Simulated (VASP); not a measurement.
Runs of VASP 6.6.1 on TlB. All rows change the cell; the cell of one of them follows. The structure is cubic, space group F-43m (No. 216). The conventional cell has a = 5.479 Å, b = 5.479 Å, c = 5.479 Å, α = 90.00°, β = 90.00°, γ = 90.00°. Tl (site symmetry -43m) is surrounded by 4 B at 2.37 Å. B (site symmetry -43m) is surrounded by 4 Tl at 2.37 Å. The cell was built by a generator and needn't be a form met in nature.

| task | cell | k mesh | cutoff (eV) | gap on the mesh (eV) | pressure (GPa) | relaxed volume (Å³/atom) |
| --- | --- | --- | --- | --- | --- | --- |
| single point | species swapped into the SiGe type (F-43m, No. 216) | 18 × 18 × 18 | 520 | none | -0.1 | - |
| relaxation of cell and atoms | relaxed from: species swapped into the SiGe type (F-43m, No. 216) | 6 × 6 × 6 | 600 | none | -0.1 | 20.45 |
| single point | species swapped into the SiGe type (F-43m, No. 216) | 6 × 6 × 6 | 520 | none | -5.7 | - |
| relaxation of cell and atoms | relaxed from: species swapped into the SiGe type (F-43m, No. 216) | 18 × 18 × 18 | 600 | none | 0.0 | (a) |

Alike in all rows: level PBE; potentials or basis VASP PAW PBE potentials, release 64 (Tl_d, B); no spin polarisation; smearing gaussian 0.1 eV.

Question: Fill in the values left out.

Answer: (a) 20.55.

Caveats: the volume moved by over 15 % at a fixed basis, so the end points are rough (some runs).

A k mesh can miss the band edges, and the runs leave out spin-orbit coupling on Tl.

A gap of «none» marks a metal or a gap under the smearing width.

Wall times with 2 atoms in the input: PBE single point (2 runs), 8.4 to 63 s each; PBE cell relaxation (2 runs), 27 s to 1.7 min each. They ran on one MPI rank of AMD EPYC 9R45 (Zen 5). Launch command: `mpirun -np 1 vasp_std > vasp.out`. The times give a sense of scale, and aren't a controlled comparison. The hosts were shared with other jobs.
